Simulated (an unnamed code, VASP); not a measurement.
# VCdCu in two plane-wave programs

Wanted: the spread between two codes on one cell, functional and k mesh. The cell is invented: As first built, before any earlier steps moved the atoms (in the runner's words): it takes the TiCuSn structure with some of its atoms replaced by other elements, volume scaled by an estimate. It may not be a known or stable phase. The cell is taken from a series of VASP runs on this material, whose earlier steps may have relaxed, scaled or displaced it; both programs get it as it stands.

Calculated with the unnamed code; plane waves, with VASP 6.6.1 beside it; single point at PBEsol, DFT+U.

In doubt: warnings of the run leave room for a lower electronic state, so energies may not be the lowest and differences between runs may mislead.

### 1. The starting structure

The structure is hexagonal, space group P6_3mc (No. 186). The conventional cell has a = 4.548 Å, b = 4.548 Å, c = 5.768 Å, α = 90.00°, β = 90.00°, γ = 120.00°. Nearest to Cd lie 5 Cu at 2.63 to 2.88 Å and 6 V at 2.99 to 3.00 Å. Nearest to Cu lie 5 Cd at 2.63 to 2.88 Å and 6 V at 2.99 to 3.00 Å. Nearest to V lie 2 V at 2.88 Å and 6 Cu at 2.99 to 3.00 Å and 6 Cd at 2.99 to 3.00 Å. As first built, before any earlier steps moved the atoms (in the runner's words): sites of the TiCuSn structure (space group 186) filled with other elements, volume scaled by an estimate. Farther neighbours are not listed.

### 2. The unnamed code: single point, PBEsol, DFT+U

The unnamed code runs on its default PAW (the set named soft_2) files.

A single point gives forces, pressure and levels at one fixed geometry, so differences don't come from the geometry; what else differs is listed under the comparison.

Contents of input.yaml:

```yaml
crystal:
  lattice:
    - [4.5483127724, -4.98e-08, 0.0]
    - [-2.274156973, 3.938954339, 0.0]
    - [0.0, 0.0, 5.767899447]
  atoms:
    - { symbol: Cd, position: [0.66666667, 0.33333333, 0.7576705251] }
    - { symbol: Cd, position: [0.33333333, 0.66666667, 0.2576705251] }
    - { symbol: Cu, position: [0.66666667, 0.33333333, 0.2576840445], spin: 0.6 }
    - { symbol: Cu, position: [0.33333333, 0.66666667, 0.7576840445], spin: -0.6 }
    - { symbol: V, position: [0.0, 0.0, 0.5066454303], spin: 2.0 }
    - { symbol: V, position: [0.0, 0.0, 0.0066454303], spin: -2.0 }
hamiltonian:
  xc: pbesol
  pseudopotentials: { kind: paw }
  hubbard:
    sites: [{ species: Cu, l: d, u_eff: 3.0 }, { species: V, l: d, u_eff: 6.0 }]
magnetization:
  spin_polarized: true
kpoints:
  mp_grid: { grid: [4, 4, 3] }
scf:
  occupations: { method: methfessel_paxton, width: 0.05 }
  n_extra_bands: 5
output:
  forces: true
  stress: true
  eigenvalues: true
```

Launch:

```sh
$ dft run input.yaml --threads 4 --pin off --max-ram 9216MiB --backend cpu --events-out ev --progress --plain --runs-dir out
```

Numbers of over 12 decimals in the logs are rounded to 6 here.

The log of the run:

```text
Warning: the atoms were moved onto the symmetric positions of the space group found under crystal.symmetry.tolerance 1.0e-5 (fractional; no operation is sought that the atoms, as they stand in a round, miss by more than twice it, and no atom is moved by as much as it), and the run uses the moved positions. Before a round's move an operation carried an atom to 4.55e-8 Å from where it should land, the largest such dist [...]
Cd: projections on atomic orbitals take those of the free atom [Ar 3d10] 4s2 4p6 4d10 5s2, of charge +0.00 (hamiltonian.pseudopotentials.projection_atoms); the dataset's partial waves leave at most 1.3e-5 of an orbital's norm unspanned inside its sphere
Cu: projections on atomic orbitals take those of the free atom [Ne] 3s2 3p6 3d10 4s1, of charge +0.00 (hamiltonian.pseudopotentials.projection_atoms); the dataset's partial waves leave at most 2.0e-6 of an orbital's norm unspanned inside its sphere
V: projections on atomic orbitals take those of the free atom [Ne] 3s2 3p6 3d3 4s2, of charge +0.00 (hamiltonian.pseudopotentials.projection_atoms); the dataset's partial waves leave at most 5.8e-7 of an orbital's norm unspanned inside its sphere
scf.n_extra_bands = 5 over 52 filled bands (N_el = 104.0): the run solves 57 bands
Engine: dft, aarch64-unknown-linux-gnu
Pseudopotentials: kind: paw
Pseudopotential: Cd, paw, valence charge 20, recommended cutoff 420 eV (normal), Cd.paw
Pseudopotential: Cu, paw, valence charge 19, recommended cutoff 420 eV (normal), Cu.paw
Pseudopotential: V, paw, valence charge 13, recommended cutoff 420 eV (normal), V.paw
Functional definition: PBEsol
  exchange = pbesol_x
  correlation = pbesol_c
Crystal: 6 atoms, lattice volume = 103.335 Å³
Basis set: ecut = 420 eV, 2029 PW (Γ), exchange–correlation on 64×64×80 points (8 copies of the dense FFT grid, shifted against one another)
Bands: 57, of which v1, the nominal top of the filled ones, is band 52 counted from 1 (51 counted from 0)
Symmetry: 6 space group operations
Space group: P3m1 (ITA 156), of the structure as read, at distance tolerance 4.7e-5 Å
Magnetic group: BNS 186.206 (UNI 1436), of the structure as read, at distance tolerance 4.7e-5 Å
k-points: 9 of 48 (time reversal used)
Non-local potential: Cd, projectors of the file, l = 0: 3, l = 1: 2, l = 2: 2, l = 3: 1
Non-local potential: Cu, projectors of the file, l = 0: 3, l = 1: 2, l = 2: 3, l = 3: 1
Non-local potential: V, projectors of the file, l = 0: 3, l = 1: 2, l = 2: 3, l = 3: 1
PAW form: soft (Blöchl's): semilocal exchange-correlation on the pseudo side does not see the compensation charge
PAW frozen core: Cd, regenerated for the run's functional, and the local potential with it (the file was generated under x = pbe(κ = 0.804, μ = 0.219515), c = pbe(β = 0.066725))
PAW frozen core: Cu, regenerated for the run's functional, and the local potential with it (the file was generated under x = pbe(κ = 0.804, μ = 0.219515), c = pbe(β = 0.066725))
PAW frozen core: V, regenerated for the run's functional, and the local potential with it (the file was generated under x = pbe(κ = 0.804, μ = 0.219515), c = pbe(β = 0.066725))
PAW one-centre angular grid: Cd, 590 points (default); XC on 64 Gauss nodes
PAW one-centre angular grid: Cu, 590 points (default); XC on 64 Gauss nodes
PAW one-centre angular grid: V, 590 points (default); XC on 64 Gauss nodes
Initial density: superposition of atomic densities (chi_scale 0.1, normalization cell)
Starting moments: Σ|m| = 5.2 μB on 4 of 6 sites
Starting magnetic order: altermagnet, g-wave, bulk spin-momentum locking; spin-degenerate planes through Γ normal to [0 0 1], [1 -1 0], [1 2 0], [2 1 0] of the run's lattice
Initial wavefunctions: pseudopotential atomic-orbital guess
Functional: x = pbesol(κ = 0.804, μ = 0.123457), c = pbesol(β = 0.046)
SCF iter   1: F=—  HF=-35306.474924 eV  |F-HF|=—  |Δ(HF+E_count)|=         —  Δρ=1.08e-1 (↑1.08e-1 ↓1.08e-1)  dr2=3.09e1  dr2_m=3.62e0  M=0.000 μB ∫|m|=7.617 μB  β_m=0.30  ethr=3.10e-3  ⟨swp⟩=3.0  Hψ=3026  notcnv=0
preconditioner: auto → Kerker (q_TF=auto, 2.731 Å⁻¹)  [metal: Δε(μ)=0.031 eV  Ē_g=5.583 eV  σ=0.050 eV  W_gap=0.34  n_scr=34 (ndim 8)  ℏωp=27.3 eV  f_vac=0.000  D(μ)=9.39/eV (n_scr^D=108)]
spin=Collinear: Kerker preconditioning applied to the charge; magnetization (m = ρ↑ − ρ↓) channel mixes plain (no charge-response kernel on spin).
SCF iter   2: F=—  HF=-35305.959738 eV  |F-HF|=—  |Δ(HF+E_count)|=   5.15e-1  Δρ=4.17e-2 (↑4.17e-2 ↓4.17e-2)  dr2=2.95e0  dr2_m=1.09e0  M=-0.000 μB ∫|m|=7.297 μB  β_m=0.30  ethr=3.10e-3  ⟨swp⟩=2.9  Hψ=2302  notcnv=0  defer=14
preconditioner: auto → Resta (q_TF=auto, 2.731 Å⁻¹)  ε∞=17.7  [insulator: Δε(μ)=0.084 eV  Ē_g=6.682 eV  σ=0.050 eV  W_gap=0.53  n_scr=34 (ndim 8)  ℏωp=27.3 eV  f_vac=0.000  D(μ)=8.30/eV (n_scr^D=96)  ε∞_Penn≈17.7]
spin=Collinear: Resta preconditioning applied to the charge; magnetization (m = ρ↑ − ρ↓) channel mixes plain (no charge-response kernel on spin).
SCF iter   3: F=—  HF=-35306.014803 eV  |F-HF|=—  |Δ(HF+E_count)|=   5.51e-2  Δρ=3.52e-2 (↑3.52e-2 ↓3.52e-2)  dr2=2.99e0  dr2_m=8.41e-1  M=0.000 μB ∫|m|=7.627 μB  β_m=0.30  ethr=2.84e-3  ⟨swp⟩=2.0  Hψ=1630  notcnv=0  defer=14
[...]
SCF iter  17: F=—  HF=-35307.528022 eV  |F-HF|=—  |Δ(HF+E_count)|=   1.55e-6  S|Δr|=    0.00e0  Δρ=1.73e-5 (↑1.73e-5 ↓1.70e-5)  dr2=7.51e-7  dr2_m=1.19e-8  M=0.000 μB ∫|m|=7.043 μB  β_m=0.74  ethr=1.97e-10  ⟨swp⟩=3.0  Hψ=6092  notcnv=0
SCF iter  18: F=-35307.528022 eV  HF=-35307.528022 eV  |F-HF|=7.61e-9  |Δ(HF+E_count)|=   1.16e-7  S|Δr|=    0.00e0  Δρ=4.31e-6 (↑4.31e-6 ↓3.84e-6)  dr2=2.78e-8  dr2_m=5.33e-9  M=0.000 μB ∫|m|=7.044 μB  ethr=9.62e-11  ⟨swp⟩=2.4  Hψ=11040  notcnv=0
SCF 7 converged in 18 iterations: F = -35307.528022 eV  dr2 = 2.78e-8
iter 1 solved again at ethr=2.83e-11 eV; its pass at ethr=3.10e-3 eV (dr2=2.94e-8 eV) is discarded
SCF iter   1: F=—  HF=-35307.550616 eV  |F-HF|=—  |Δ(HF+E_count)|=         —  Δρ=2.29e-6 (↑2.29e-6 ↓2.14e-6)  dr2=4.42e-9  dr2_m=2.83e-9  M=-0.000 μB ∫|m|=7.047 μB  β_m=0.30  ethr=2.83e-11  ⟨swp⟩=4.1  Hψ=15325  notcnv=0
preconditioner: auto → Kerker (q_TF=auto, 2.731 Å⁻¹)  [metal: Δε(μ)=0.206 eV  Ē_g=7.805 eV  σ=0.100 eV  W_gap=0.47  n_scr=34 (ndim 8)  ℏωp=27.3 eV  f_vac=0.000  D(μ)=1.79/eV (n_scr^D=8)]
spin=Collinear: Kerker preconditioning applied to the charge; magnetization (m = ρ↑ − ρ↓) channel mixes plain (no charge-response kernel on spin).
SCF iter   2: F=-35307.550616 eV  HF=-35307.550616 eV  |F-HF|=2.23e-9  |Δ(HF+E_count)|=   1.74e-9  Δρ=1.55e-6 (↑1.55e-6 ↓1.47e-6)  dr2=1.34e-9  dr2_m=1.62e-9  M=-0.000 μB ∫|m|=7.047 μB  ethr=4.25e-12  ⟨swp⟩=2.8  Hψ=5971  notcnv=0
SCF 8 converged in 2 iterations: F = -35307.550616 eV  dr2 = 1.34e-9
iter 1 solved again at ethr=1.29e-12 eV; its pass at ethr=9.62e-7 eV (dr2=1.34e-9 eV) is discarded
SCF iter   1: F=—  HF=-35307.550616 eV  |F-HF|=—  |Δ(HF+E_count)|=         —  Δρ=1.55e-6 (↑1.55e-6 ↓1.47e-6)  dr2=1.34e-9  dr2_m=1.63e-9  M=-0.000 μB ∫|m|=7.047 μB  ethr=1.29e-12  ⟨swp⟩=1.0  Hψ=13454  notcnv=0
spin=Collinear: Kerker preconditioning applied to the charge; magnetization (m = ρ↑ − ρ↓) channel mixes plain (no charge-response kernel on spin).
SCF iter   2: F=—  HF=-35307.550502 eV  |F-HF|=—  |Δ(HF+E_count)|=   1.15e-4  Δρ=1.71e-4 (↑1.71e-4 ↓1.53e-4)  dr2=4.64e-5  dr2_m=1.52e-5  M=0.001 μB ∫|m|=7.048 μB  ethr=9.62e-7  ⟨swp⟩=1.0  Hψ=12074  notcnv=0
SCF iter   3: F=—  HF=-35307.550616 eV  |F-HF|=—  |Δ(HF+E_count)|=   1.14e-4  Δρ=2.00e-5 (↑1.98e-5 ↓2.00e-5)  dr2=1.65e-6  dr2_m=7.74e-8  M=0.000 μB ∫|m|=7.048 μB  ethr=8.22e-8  ⟨swp⟩=1.0  Hψ=6341  notcnv=0
SCF iter   4: F=-35307.550616 eV  HF=-35307.550616 eV  |F-HF|=1.92e-8  |Δ(HF+E_count)|=   1.77e-7  Δρ=2.90e-6 (↑2.90e-6 ↓2.53e-6)  dr2=2.18e-8  dr2_m=2.08e-9  M=-0.000 μB ∫|m|=7.047 μB  ethr=9.62e-11  ⟨swp⟩=1.6  Hψ=6463  notcnv=0
SCF 9 converged in 4 iterations: F = -35307.550616 eV  dr2 = 2.18e-8
an SCF along what the orbitals of the run's state read of its open shells (or to have them read: on a GPU, or by another smearing), with 5 of the crystal's symmetry operations given up (26 k-points in place of 9), reached no lower state that the run goes on to. This is no proof of a minimum
this state was not tested for a lower state beside it, because cold or Methfessel-Paxton smearing, or corrected tetrahedra, fill the levels in a way that the test cannot read (fill_not_monotonic; see scf.lower_state_search)
SCF converged after 18 iterations
Magnetization: 0.0000 μB (52.0000 up, 52.0000 down)
Absolute magnetization: 7.0806 μB (∫|ρ↑−ρ↓|, with the PAW one-centre terms)
Spin contamination: 3.7962 ħ² per cell (⟨S²⟩ above its minimum at these occupations)
Per-site moments (μB) at R_I (Å): [(-0.00020914, 1.083212), (0.000209279, 1.083212), (0.000249397, 1.083212), (-0.000248984, 1.083212), (3.062456, 1.189629), (-3.062455, 1.189629)]
Free energy (F): -35307.528022 eV
Harris-Foulkes:  -35307.528022 eV  (|F-HF|=7.61e-9)
Internal energy: -35307.528064 eV  (E = F + TS)
E sigma→0 (E₀):  -35307.528032 eV
Entropy (-TS):   0.000042 eV (0.007 meV/atom)
Fermi energy:    13.936240 eV
Step filling:    the computed levels leave a gap of 0.2482 eV = 5.0 smearing widths at the electron count; against every level under it full and every level over it empty, smearing changes F+E_penalty+E_count by +3.12e-3 meV and its σ→0 estimate by -7.31e-3 meV
--- Per-component energies (eV) ---
  E_band       = -1986.454747
  E_kinetic    = 2281.590921
  E_local      = -17307.109227  (includes V_loc(G=0)·N_el)
  E_nonlocal   = 794.822966
  E_hartree    = 7845.229625
  E_xc         = -782.634838
  E_vxc        = -995.465619  (∫ρ·V_xc dr)
  E_hubbard    = 3.317351  (on-site DFT+U / exact-exchange correction)
  E_vhub       = -46.285129  (the Hubbard potential's part of the band-sum identity)
  E_paw        = -13472.236631  (= ΣΔE_a)
  E_vpaw       = -2404.471190  (= ΣTr[D̂ρ^β])
  E_aug_tail   = 0.001118  (compensation charges beyond the density's cutoff)
  E_ewald      = -14671.905031
  E_core_change = 1.395682  (= ΣΔE_core)
  E_smearing   = 0.000042  (= −TS)
  E_closure    = -0.000000  (closes the sum)
  Σ components = -35307.528022   (vs F -35307.528022, Δ=0.00e0)
--- Forces (eV/Å), atoms counted from 1 ---
  atom   1  Cd     0.02741384    -0.01635826    -0.01228222
  atom   2  Cd    -0.02790543     0.01550984    -0.01229660
  atom   3  Cu     0.05446855    -0.03141941    -0.00699152
  atom   4  Cu    -0.05449873     0.03136102    -0.00698313
  atom   5  V      0.00002423     0.00058993     0.01927151
  atom   6  V      0.00049945     0.00031621     0.01928181
  max |Σ_I F_I| component: 1.91e-6 eV/Å
--- Stress (GPa, compression-positive) ---
        0.677893       0.031730       0.104360
        0.031751       0.713587       0.180701
        0.104361       0.180705       2.365490
  P = ⅓ Tr σ = 1.2523 GPa (12.523 kbar)
--- Band table (eV; the first three rows and the last of 52) ---
  k-point 0 ↑: bands = [... 48 lower, 12.0610, 12.4319, 12.6189, 15.0387, 16.6230, 17.2086, 17.7466, 17.7684, ... 1 higher]
  k-point 1 ↑: bands = [... 48 lower, 11.9308, 12.4223, 15.3896, 15.6761, 16.6076, 17.0949, 17.4852, 17.9696, ... 1 higher]
  k-point 2 ↑: bands = [... 48 lower, 11.6781, 12.2242, 12.7767, 13.0559, 14.6931, 15.9228, 16.8505, 16.9978, ... 1 higher]
  k-point 25 ↓: bands = [... 48 lower, 11.3187, 11.6181, 12.1664, 12.8376, 14.1209, 16.2745, 16.7980, 16.8537, ... 1 higher]
Occupation matrices written to <dir>
```

It took 4 min on 4 threads of Arm Neoverse V1, shared host; peak memory 1.3 GiB; 15 min of CPU time.

In the SCF lines HF is the Harris–Foulkes energy and dr2 the Hartree energy of the density residual, in eV; the loop may stop once dr2 is under the threshold and the program's other checks hold. Hψ counts applications of the Hamiltonian.

The run ends at a pressure of 1.25 GPa, with forces up to 0.063 eV/Å.

[end of part 1 of 2]

[Lines on the potential files, build, host, timing and source positions are cut from VASP's logs without a mark.]

[Logs are printed without paths, hosts, clocks, repeated set-up lines and the standing remarks that a program may print on its own settings, such as how far it seeks lower states.]

[Hosts, paths, dates, database ids (printed as entryN), source tags and the programs' standing remarks are cut or masked in the printed files.]
